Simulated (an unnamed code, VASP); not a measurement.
# In3CuP3I in two plane-wave programs, part 2 of 2

Wanted: the spread between two codes on one cell, functional and k mesh. The cell is generated by rule, not measured, and may not be a known phase. The cell is taken from a series of runs on this material, whose earlier steps may have relaxed, scaled, displaced or heated it; both programs get it as it stands.

VASP 6.6.1 and the unnamed code.

So far: Set-up; VASP: relaxation of cell and atoms, PBE.

The structure was built from a prototype and need not be the compound's stable phase.

**3. The unnamed code: relaxation of cell and atoms, PBE**

Level of this step: the unnamed code beside VASP: Kohn-Sham DFT, plane waves, PBE (unnamed code).

The unnamed code runs on its default PAW (the set named soft_2) files.

The same cell, functional, mesh and smearing now go to the unnamed code, which takes its cutoff from its data sets.

File input.yaml:

```yaml
crystal:
  lattice:
    - [2.998007629, 2.998007629, 0.0]
    - [-3.0163957951, 3.0163957951, 0.0]
    - [0.0, 0.0, 12.5183074828]
  atoms:
    - { symbol: Cu, position: [0.5, 0.5, 0.6636546028] }
    - { symbol: I, position: [0.0, 0.5, 0.8757636318] }
    - { symbol: In, position: [0.0, 0.0, 0.0337140835] }
    - { symbol: In, position: [0.5, 0.5, 0.2702253583] }
    - { symbol: In, position: [0.0, 0.0, 0.5072051345] }
    - { symbol: P, position: [0.5, 1.0, 0.1447648971] }
    - { symbol: P, position: [0.0, 0.5, 0.3814891745] }
    - { symbol: P, position: [0.5, 1.0, 0.6231831175] }
kpoints:
  mp_grid: { grid: [8, 8, 4] }
hamiltonian:
  xc: pbe
scf:
  occupations: { method: methfessel_paxton, width: 0.2 }
output:
  forces: true
  stress: true
  eigenvalues: true
  write_density: true
  write_potential: true
  elf: true
  volumetric_format: npy
relax:
  adjacent_minimum: "off"
  f_tol: 0.001
  max_steps: 60
  cell: { stress_tol: 0.01 }
```

Started as:

```bash
> dft run input.yaml --threads 8 --pin off --max-ram 14336MiB --backend cpu --events-out ev --progress --plain --runs-dir out
```

Numbers of over 12 decimals in the logs are rounded to 6 here.

Log:

```text
Engine: dft, x86_64-unknown-linux-gnu
Pseudopotentials: kind: paw
Pseudopotential: Cu, paw, valence charge 19, recommended cutoff 420 eV (normal), Cu.paw
Pseudopotential: I, paw, valence charge 17, recommended cutoff 420 eV (normal), I.paw
Pseudopotential: In, paw, valence charge 13, recommended cutoff 420 eV (normal), In.paw
Pseudopotential: P, paw, valence charge 5, recommended cutoff 420 eV (normal), P.paw
Functional definition: PBE
  parameter kappa = 0.804
  parameter beta = 0.066725
  exchange = pbe_x(kappa = kappa, mu = beta*pi^2/3)
  correlation = pbe_c(beta = beta)
Crystal: 8 atoms, lattice volume = 226.411 Å³
Basis set: ecut = 420 eV, 4393 PW (Γ), exchange–correlation on 60×60×180 points (8 copies of the dense FFT grid, shifted against one another)
Bands: 54, of which v1, the nominal top of the filled ones, is band 45 counted from 1 (44 counted from 0)
Symmetry: 4 space group operations
Space group: Pmm2 (ITA 25), of the structure as read, at distance tolerance 6.1e-5 Å
k-points: 75 of 256 (time reversal used)
Non-local potential: Cu, projectors of the file, l = 0: 3, l = 1: 2, l = 2: 3, l = 3: 1
Non-local potential: I, projectors of the file, l = 0: 2, l = 1: 2, l = 2: 2, l = 3: 2
Non-local potential: In, projectors of the file, l = 0: 2, l = 1: 2, l = 2: 2, l = 3: 2
Non-local potential: P, projectors of the file, l = 0: 2, l = 1: 2, l = 2: 2
PAW form: soft (Blöchl's): semilocal exchange-correlation on the pseudo side does not see the compensation charge
PAW one-centre angular grid: Cu, 590 points (default); XC on 64 Gauss nodes
PAW one-centre angular grid: I, 590 points (default); XC on 64 Gauss nodes
PAW one-centre angular grid: In, 590 points (default); XC on 64 Gauss nodes
PAW one-centre angular grid: P, 110 points (default); XC on 64 Gauss nodes
Initial density: superposition of atomic densities (neutral atoms: chi_scale 0, normalization atom), corrected by the library's trained network
Initial wavefunctions: pseudopotential atomic-orbital guess
Functional: x = pbe(κ = 0.804, μ = 0.219515), c = pbe(β = 0.066725)
SCF iter   1: F=—  HF=-33199.734522 eV  |F-HF|=—  |Δ(HF+E_count)|=         —  Δρ=4.25e-3  dr2=1.65e-1  ethr=1.77e-3  ⟨swp⟩=7.9  Hψ=17063  notcnv=0
preconditioner: auto → Kerker (q_TF=auto, 2.339 Å⁻¹)  [metal: Δε(μ)=0.108 eV  Ē_g=11.697 eV  σ=0.200 eV  W_gap=0.43  n_scr=56 (ndim 8)  ℏωp=20.9 eV  f_vac=0.071  D(μ)=0.13/eV (n_scr^D=0)]
SCF iter   2: F=—  HF=-33199.723290 eV  |F-HF|=—  |Δ(HF+E_count)|=   1.12e-2  S|Δr|=    0.00e0  Δρ=3.92e-3  dr2=6.85e-2  ethr=1.83e-4  ⟨swp⟩=2.0  Hψ=5572  notcnv=0
preconditioner: auto → Resta (q_TF=auto, 2.339 Å⁻¹)  ε∞=4.2  [insulator: Δε(μ)=0.377 eV  Ē_g=11.667 eV  σ=0.200 eV  W_gap=0.75  n_scr=56 (ndim 8)  ℏωp=20.9 eV  f_vac=0.070  D(μ)=0.14/eV (n_scr^D=0)  ε∞_Penn≈4.2]
SCF iter   3: F=—  HF=-33199.711483 eV  |F-HF|=—  |Δ(HF+E_count)|=   1.18e-2  S|Δr|=    0.00e0  Δρ=1.90e-3  dr2=2.15e-2  ethr=7.61e-5  ⟨swp⟩=2.0  Hψ=4805  notcnv=0
SCF iter   4: F=—  HF=-33199.707717 eV  |F-HF|=—  |Δ(HF+E_count)|=   3.77e-3  S|Δr|=    0.00e0  Δρ=9.74e-4  dr2=2.74e-3  ethr=2.38e-5  ⟨swp⟩=2.0  Hψ=5009  notcnv=0
SCF iter   5: F=—  HF=-33199.707469 eV  |F-HF|=—  |Δ(HF+E_count)|=   2.49e-4  S|Δr|=    0.00e0  Δρ=3.27e-4  dr2=5.46e-4  ethr=3.05e-6  ⟨swp⟩=2.0  Hψ=5841  notcnv=0  defer=4
SCF iter   6: F=—  HF=-33199.707458 eV  |F-HF|=—  |Δ(HF+E_count)|=   1.02e-5  S|Δr|=    0.00e0  Δρ=1.11e-4  dr2=3.15e-5  ethr=6.07e-7  ⟨swp⟩=2.0  Hψ=4788  notcnv=0  defer=5
SCF iter   7: F=—  HF=-33199.707430 eV  |F-HF|=—  |Δ(HF+E_count)|=   2.86e-5  S|Δr|=    0.00e0  Δρ=8.96e-5  dr2=1.76e-5  ethr=3.50e-8  ⟨swp⟩=2.3  Hψ=6018  notcnv=0  defer=5
SCF iter   8: F=—  HF=-33199.707434 eV  |F-HF|=—  |Δ(HF+E_count)|=   4.09e-6  S|Δr|=    0.00e0  Δρ=1.63e-5  dr2=1.79e-6  ethr=1.95e-8  ⟨swp⟩=2.0  Hψ=5034  notcnv=0  defer=5
SCF iter   9: F=—  HF=-33199.707434 eV  |F-HF|=—  |Δ(HF+E_count)|=   1.16e-7  S|Δr|=    0.00e0  Δρ=1.16e-5  dr2=2.71e-7  ethr=1.99e-9  ⟨swp⟩=2.5  Hψ=7732  notcnv=0  defer=5
SCF iter  10: F=-33199.707434 eV  HF=-33199.707434 eV  |F-HF|=3.05e-8  |Δ(HF+E_count)|=   1.24e-7  S|Δr|=    0.00e0  Δρ=3.76e-6  dr2=3.09e-8  ethr=1.11e-10  ⟨swp⟩=18.3  Hψ=34057  notcnv=0
SCF 1 converged in 10 iterations: F = -33199.707434 eV  dr2 = 3.09e-8
  greatest PAW one-centre occupation: 1.000 electrons in one spin orbital (limit 2), on the Cu atom at site 0 (counted from 0), in its partial waves of l = 0
relax step   1: F+E_penalty+E_count = -33199.70743399 eV  Δ(F+E_penalty+E_count) = +0.000e0 eV  max|allowed force component| = 1.167e-2 eV/Å  Δτ_max = 0.0000 Å  P = -0.006 GPa  Ω = 226.411 Å³  (10 SCF iters, dr2 threshold 1.00e-7 eV, accepted)
[...]
relax step   3: F+E_penalty+E_count = -33199.70745275 eV  Δ(F+E_penalty+E_count) = -2.983e-6 eV  max|allowed force component| = 7.077e-4 eV/Å  Δτ_max = 0.0007 Å  P = +0.000 GPa  Ω = 226.382 Å³  energy of the carried Pulay correction = +5.967e-6 eV  (5 SCF iters, dr2 threshold 2.94e-9 eV, accepted)
[...]
relax step   4: F+E_penalty+E_count = -33199.70744785 eV  Δ(F+E_penalty+E_count) = +4.901e-6 eV  max|allowed force component| = 7.124e-4 eV/Å  Δτ_max = 0.0000 Å  P = +0.000 GPa  Ω = 226.382 Å³  stress off target by 4.49e-3 GPa  SCF on the basis re-selected at this cell (its energy is not comparable with the rows above)  (10 SCF iters)
basis re-selected at this cell: Δ(F+E_penalty+E_count) = +4.901e-6 eV, ΔP = +0.000 GPa vs the last step (what re-selecting the basis moved, of the pressure what is left beyond the Pulay correction that the steps carried, after the strain that the cell walked since its last selection, with what the two solves' SCF thresholds leave and, on support functions, any second-order correction that the steps lacked; it is no m [...]
SCF converged after 10 iterations
Stability not checked: this state was not tested for a lower state beside it, because cold or Methfessel-Paxton smearing, or corrected tetrahedra, fill the levels in a way that the test cannot read (fill_not_monotonic; see scf.lower_state_search)
Free energy (F): -33199.707448 eV
Harris-Foulkes:  -33199.707448 eV  (|F-HF|=2.18e-11)
Internal energy: -33199.710565 eV  (E = F + TS)
E sigma→0 (E₀):  -33199.708227 eV
Entropy (-TS):   0.003117 eV (0.390 meV/atom)
Fermi energy:    6.806681 eV
Step filling:    the computed levels leave a gap of 0.0001 eV = 0.0 smearing widths at the electron count; against every level under it full and every level over it empty, smearing changes F+E_penalty+E_count by +0.268 meV and its σ→0 estimate by -0.511 meV
--- Per-component energies (eV) ---
  E_band       = -1124.780463
  E_kinetic    = 1423.553340
  E_local      = -13075.510720  (includes V_loc(G=0)·N_el)
  E_nonlocal   = 1506.764493
  E_hartree    = 5774.425244
  E_xc         = -1043.639649
  E_vxc        = -718.418559  (∫ρ·V_xc dr)
  E_paw        = -20656.955756  (= ΣΔE_a)
  E_vpaw       = -1810.019868  (= ΣTr[D̂ρ^β])
  E_aug_tail   = 0.000364  (compensation charges beyond the density's cutoff)
  E_ewald      = -7128.347880
  E_smearing   = 0.003117  (= −TS)
  E_closure    = 0.000000  (closes the sum)
  Σ components = -33199.707448   (vs F -33199.707448, Δ=0.00e0)
--- Forces (eV/Å), atoms counted from 1 ---
  atom   1  Cu     0.00000000     0.00000000     0.00071233
  atom   2  I      0.00000000     0.00000000    -0.00047023
  atom   3  In    -0.00000000    -0.00000000     0.00026230
  atom   4  In    -0.00000000    -0.00000000     0.00019581
  atom   5  In     0.00000000     0.00000000    -0.00025254
  atom   6  P     -0.00000000     0.00000000    -0.00035992
  atom   7  P      0.00000000     0.00000000    -0.00003801
  atom   8  P      0.00000000     0.00000000    -0.00005006
  max |Σ_I F_I| component: 3.05e-7 eV/Å
--- Stress (GPa, compression-positive) ---
        0.001508      -0.002985      -0.000000
       -0.002985       0.001508       0.000000
       -0.000000       0.000000      -0.002150
  P = ⅓ Tr σ = 0.0003 GPa (0.003 kbar)
--- Band table (eV; the first three rows and the last of 75) ---
  k-point 0: bands = [... 41 lower, 5.4115, 5.9831, 6.2024, 6.3513, 6.5863, 7.7963, 8.1015, 8.7315, ... 5 higher]
  k-point 1: bands = [... 41 lower, 5.4424, 5.7980, 5.9426, 6.3212, 7.0185, 7.8092, 8.0817, 8.6155, ... 5 higher]
  k-point 2: bands = [... 41 lower, 5.4749, 5.5329, 5.8951, 6.2893, 7.3192, 7.8559, 8.0196, 8.4902, ... 5 higher]
  k-point 74: bands = [... 41 lower, 5.1918, 5.5073, 5.5550, 5.7881, 7.5077, 7.8746, 8.6150, 8.7684, ... 5 higher]
--- Relaxed structure (3 steps of the walk, 3 accepted, 1 SCFs on fresh bases) ---
  F+E_penalty+E_count = -33199.70744785 eV   max|allowed force component| = 7.124e-4 eV/Å   (the final SCF, on the basis selected at the relaxed cell)
  cell:  # Å, volume = 226.3819 Å³
    - [2.997969, 2.997969, 0]
    - [-3.016803, 3.016803, 0]
    - [0, 0, 12.515191]
  atoms:
    - { symbol: Cu, position: [0.500000, 0.500000, 0.663614] }
    - { symbol: I, position: [0, 0.500000, 0.875737] }
    - { symbol: In, position: [0, 0, 0.033684] }
    - { symbol: In, position: [0.500000, 0.500000, 0.270257] }
    - { symbol: In, position: [0, 0, 0.507292] }
    - { symbol: P, position: [0.500000, 1.000000, 0.144751] }
    - { symbol: P, position: [0, 0.500000, 0.381500] }
    - { symbol: P, position: [0.500000, 1.000000, 0.623164] }
```

It took 56 s on 8 threads of Intel Xeon Platinum 8259CL at 2.50GHz (Skylake/Cascade Lake), shared host; peak memory 1.3 GiB.

**4. Comparison**

Known differences besides the potentials themselves: the data sets hold 90 valence electrons in the unnamed code (on its default PAW (the set named soft_2) files) and 72 in VASP; the cutoff is 420 eV in the unnamed code and 600 eV in VASP; the unnamed code adds a Pulay correction to the stress that steers its cell, VASP none. Total energies have different zeros and are not compared.

The two programs side by side:

```csv
quantity,unnamed code,VASP,difference
volume (Å³),226.38,226.46,-0.03 %
"edge a after relaxation, in the typed setting (Å)",4.240,4.238,+0.04 %
"edge b after relaxation, in the typed setting (Å)",4.266,4.269,-0.06 %
"edge c after relaxation, in the typed setting (Å)",12.515,12.516,+0.00 %
```

**5. Outcome**

```json
{
 "difference in edge b after relaxation, in the typed setting (relaxation of cell and atoms, PBE)": "-0.063 %"
}
```

What this shows: The difference in edge b after relaxation, in the typed setting is -0.063 % (relaxation of cell and atoms, PBE), within the 1.2 % picked in this series as the mark of a large difference, as far as the stopping tolerances let one tell. The data sets hold unlike numbers of valence electrons (90 in the unnamed code and 72 in VASP), so part of the differences may come from the potentials. Such differences can come from data sets, numerical settings and the points named under the comparisons, not from the functional's error against experiment.

[Lines on the potential files, build, host, timing and source positions are cut from VASP's logs without a mark.]

[Logs are printed without paths, hosts, clocks, repeated set-up lines and the standing remarks that a program may print on its own settings, such as how far it seeks lower states.]

[Hosts, paths, dates, database ids (printed as entryN), source tags and the programs' standing remarks are cut or masked in the printed files.]

[VASP runs that did not converge can be left out without a line of their own.]
